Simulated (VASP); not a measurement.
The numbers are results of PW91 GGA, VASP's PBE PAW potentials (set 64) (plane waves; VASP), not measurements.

VASP ran on this input.

INCAR:
```
SYSTEM = CdSe
PREC = Accurate; ENCUT = 520; LREAL = .False.
LASPH = .True.
EDIFF = 1E-6; NELM = 100; ALGO = Normal
LMAXMIX = 4
ISMEAR = 0; SIGMA = 0.05
GGA = 91
IBRION = 2; NSW = 60; ISIF = 3
EDIFFG = -0.01
LWAVE = .False.; LCHARG = .False.
```

**POSCAR**
```
CdSe
1
   -0.0000000000     3.1011347008     3.1011347008
    3.1011347008     0.0000000000     3.1011347008
    3.1011347008     3.1011347008    -0.0000000000
Cd Se
1 1
Direct
  0.0000000000   0.0000000000   0.0000000000
  0.2500000000   0.2500000000   0.2500000000
```

### KPOINTS
```
Automatic mesh
0
Gamma
7 7 7
0 0 0
```

POTCAR, in this order: Cd Se (PBE.64 set). Program: vasp_std.

The resulting files:

**OUTCAR**
```
 ion  position               nearest neighbor table
   1  0.000  0.000  0.000-   2 2.69   2 2.69   2 2.69   2 2.69
   2  0.250  0.250  0.250-   1 2.69   1 2.69   1 2.69   1 2.69
  LATTYP: Found a face centered cubic cell.
 ALAT       =     6.2022694016
 Subroutine PRICEL returns:
 Original cell was already a primitive cell.
 Subroutine GETGRP returns: Found 24 space group operations
The static configuration has the point symmetry T_d .
The dynamic configuration has the point symmetry T_d .
 Subroutine INISYM returns: Found 24 space group operations
 Subroutine IBZKPT returns following result:
 Found     20 irreducible k-points:

 Following reciprocal coordinates:
            Coordinates               Weight
  0.000000  0.000000  0.000000      1.000000
  0.142857  0.000000  0.000000      8.000000
  0.285714  0.000000  0.000000      8.000000
  0.428571  0.000000  0.000000      8.000000
  0.142857  0.142857  0.000000      6.000000
  0.285714  0.142857  0.000000     24.000000
  0.428571  0.142857  0.000000     24.000000
 -0.428571  0.142857  0.000000     24.000000
 -0.285714  0.142857  0.000000     24.000000
 -0.142857  0.142857  0.000000     12.000000
  0.285714  0.285714  0.000000      6.000000
  0.428571  0.285714  0.000000     24.000000
 -0.428571  0.285714  0.000000     24.000000
 -0.285714  0.285714  0.000000     12.000000
  0.428571  0.428571  0.000000      6.000000
 -0.428571  0.428571  0.000000     12.000000
  0.428571  0.285714  0.142857     24.000000
 -0.428571  0.285714  0.142857     48.000000
 -0.428571  0.428571  0.142857     24.000000
 -0.285714  0.428571  0.142857     24.000000
   k-points           NKPTS =     20   k-points in BZ     NKDIM =     20   number of bands    NBANDS=     13
   number of dos      NEDOS =    301   number of ions     NIONS =      2
   total plane-waves  NPLWV =  46656
   dimension x,y,z NGX =    36 NGY =   36 NGZ =   36
   dimension x,y,z NGXF=    72 NGYF=   72 NGZF=   72
   ions per type =               1   1
   PREC   = accura    normal or accurate (medium, high low for compatibility)
   ISTART =      0    job   : 0-new  1-cont  2-samecut
   ICHARG =      2    charge: 1-file 2-atom 10-const
   ISPIN  =      1    spin polarized calculation?
   LNONCOLLINEAR =      F non collinear calculations
   LSORBIT =      F    spin-orbit coupling
   INIWAV =      1    electr: 0-lowe 1-rand  2-diag
   ENCUT  =  520.0 eV  38.22 Ry    6.18 a.u.   8.15  8.15  8.15*2*pi/ulx,y,z
   NELM   =    100;   NELMIN=  2; NELMDL= -5     # of ELM steps
   EDIFF  = 0.1E-05   stopping-criterion for ELM
   LREAL  =      F    real-space projection
   NLSPLINE    = F    spline interpolate recip. space projectors
   LMAXMIX     =    4 max onsite mixed and CHGCAR
   VOSKOWN=      0    Vosko Wilk Nusair interpolation
   EDIFFG = -.1E-01   stopping-criterion for IOM
   NSW    =     60    number of steps for IOM
   NBLOCK =      1;   KBLOCK =     60    inner block; outer block
   IBRION =      2    ionic relax: 0-MD 1-quasi-New 2-CG
   NFREE  =      1    steps in history (QN), initial steepest desc. (CG)
   ISIF   =      3    stress and relaxation
   ISYM   =      2    0-nonsym 1-usesym 2-fastsym
   TEIN   =    0.0    initial temperature
   TEBEG  =    0.0;   TEEND  =   0.0 temperature during run
   SMASS  =  -3.00    Nose mass-parameter (am)
   PSTRESS=    0.0 pullay stress
   NELECT =      18.0000    total number of electrons
   EFERMI =   0.00;   METHOD = LEGACY
   ISMEAR =     0;   SIGMA  =   0.05  broadening in eV -4-tet -1-fermi 0-gaus
   IALGO  =     38    algorithm
   LDIAG  =      T    sub-space diagonalisation (order eigenvalues)
   IMIX   =      4    mixing-type and parameters
     AMIX     =   0.40;   BMIX     =  1.00
     AMIX_MAG =   1.60;   BMIX_MAG =  1.00
...
```

File OSZICAR:
```
       N       E                     dE             d eps       ncg     rms          rms(c)
DAV:   1     0.110062263086E+03    0.11006E+03   -0.88427E+03   520   0.123E+03
DAV:   2    -0.108488769746E+01   -0.11115E+03   -0.10648E+03   595   0.288E+02
DAV:   3    -0.592902073276E+01   -0.48441E+01   -0.48316E+01   600   0.627E+01
DAV:   4    -0.595577903808E+01   -0.26758E-01   -0.26754E-01   590   0.475E+00
DAV:   5    -0.595594352101E+01   -0.16448E-03   -0.16448E-03   580   0.339E-01    0.556E+00
DAV:   6    -0.556834127422E+01    0.38760E+00   -0.76582E-01   688   0.114E+01    0.447E+00
DAV:   7    -0.554837322353E+01    0.19968E-01   -0.15472E-01   565   0.301E+00    0.207E+00
DAV:   8    -0.554877982641E+01   -0.40660E-03   -0.13897E-02   530   0.173E+00    0.227E-01
DAV:   9    -0.554888222255E+01   -0.10240E-03   -0.19649E-03   615   0.643E-01    0.485E-02
DAV:  10    -0.554895451777E+01   -0.72295E-04   -0.22448E-04   545   0.213E-01    0.462E-02
DAV:  11    -0.554900219470E+01   -0.47677E-04   -0.86796E-05   535   0.739E-02    0.158E-02
DAV:  12    -0.554900038210E+01    0.18126E-05   -0.80293E-06   595   0.397E-02    0.476E-03
DAV:  13    -0.554900119797E+01   -0.81588E-06   -0.24933E-06   527   0.105E-02
   1 F= -.55490012E+01 E0= -.55490012E+01  d E =-.554900E+01
```

OUTCAR:
```
------------------------ aborting loop because EDIFF is reached ----------------------------------------
  FORCE on cell =-STRESS in cart. coord.  units (eV):
  Direction    XX          YY          ZZ          XY          YZ          ZX
  --------------------------------------------------------------------------------------
  Total        0.0088536      0.0088536      0.0088536      0.0000000      0.0000000      0.0000000
  in kB        0.2378142      0.2378142      0.2378142      0.0000000      0.0000000      0.0000000
  external PRESSURE =       0.2378142 kB  Pullay stress =       0.0000000 kB
  volume of cell :       59.65
      direct lattice vectors                 reciprocal lattice vectors
     0.000000000  3.101134701  3.101134701    -0.161231307  0.161231307  0.161231307
     3.101134701  0.000000000  3.101134701     0.161231307 -0.161231307  0.161231307
     3.101134701  3.101134701  0.000000000     0.161231307  0.161231307 -0.161231307
  FREE ENERGIE OF THE ION-ELECTRON SYSTEM (eV)
  ---------------------------------------------------
  free  energy   TOTEN  =        -5.5490011980 eV

  energy  without entropy=       -5.5490011980  energy(sigma->0) =       -5.54900120

 reached required accuracy - stopping structural energy minimisation
```
(Selected blocks of OUTCAR.)

The compound is CdSe in the zinc blende structure, whereas wurtzite is the usual form. It was relaxed first, which changed the volume by +8 %. The start is the result of an earlier pass.
